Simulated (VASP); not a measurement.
A convergence study with VASP on BN (zinc blende): one setting is varied, all else stays as given below, so the limit is that of these other settings.

```
BN
1.0
    0.00000     1.80750     1.80750
    1.80750     0.00000     1.80750
    1.80750     1.80750     0.00000
B N
1 1
Direct
  0.00000   0.00000   0.00000
  0.25000   0.25000   0.25000
```

Level of theory: PBEsol GGA, VASP's PBE PAW potentials (set 64) (plane waves; VASP). The tightest run used: 700 eV cut-off, 18×18×18 Monkhorst-Pack mesh, Gaussian smearing of 0.050 eV, potentials B N.

### Question
The settings run are 1×1×1 mesh; 2×2×2 mesh; 3×3×3 mesh; 4×4×4 mesh; 5×5×5 mesh; 6×6×6 mesh; 7×7×7 mesh; 8×8×8 mesh; 9×9×9 mesh; 10×10×10 mesh; 11×11×11 mesh; 12×12×12 mesh; 13×13×13 mesh; 14×14×14 mesh; 15×15×15 mesh; 16×16×16 mesh; 17×17×17 mesh; 18×18×18 mesh. From which on does the energy per atom stay within 0.01 eV/atom of the tightest run?

### Answer
From 4×4×4 mesh on: it is off by 0.0001 there and by no more than 0.01 in any finer run, while 3×3×3 mesh is off by 0.1915.
| setting | E (eV/atom) | pressure (GPa) | irreducible k-points | difference judged (eV/atom) |
|---|---|---|---|---|
| 1×1×1 mesh | 3.4999 | 259.72 | 1 | 12.6771 |
| 2×2×2 mesh | -9.1429 | -2.36 | 2 | 0.0343 |
| 3×3×3 mesh | -8.9857 | 0.81 | 4 | 0.1915 |
| 4×4×4 mesh | -9.1772 | -2.62 | 10 | 0.0001 |
| 5×5×5 mesh | -9.1686 | -2.46 | 10 | 0.0087 |
| 6×6×6 mesh | -9.1773 | -2.62 | 28 | 0.0000 |
| 7×7×7 mesh | -9.1767 | -2.61 | 20 | 0.0005 |
| 8×8×8 mesh | -9.1773 | -2.62 | 60 | 0.0000 |
| 9×9×9 mesh | -9.1772 | -2.62 | 35 | 0.0001 |
| 10×10×10 mesh | -9.1773 | -2.62 | 110 | 0.0000 |
| 11×11×11 mesh | -9.1773 | -2.62 | 56 | 0.0000 |
| 12×12×12 mesh | -9.1773 | -2.62 | 182 | 0.0000 |
| 13×13×13 mesh | -9.1773 | -2.62 | 84 | 0.0000 |
| 14×14×14 mesh | -9.1773 | -2.62 | 280 | 0.0000 |
| 15×15×15 mesh | -9.1773 | -2.62 | 120 | 0.0000 |
| 16×16×16 mesh | -9.1773 | -2.62 | 408 | 0.0000 |
| 17×17×17 mesh | -9.1773 | -2.62 | 165 | 0.0000 |
| 18×18×18 mesh | -9.1773 | -2.62 | 570 | 0.0000 |

The compound is BN in the zinc blende structure. The cell was not relaxed at this level.
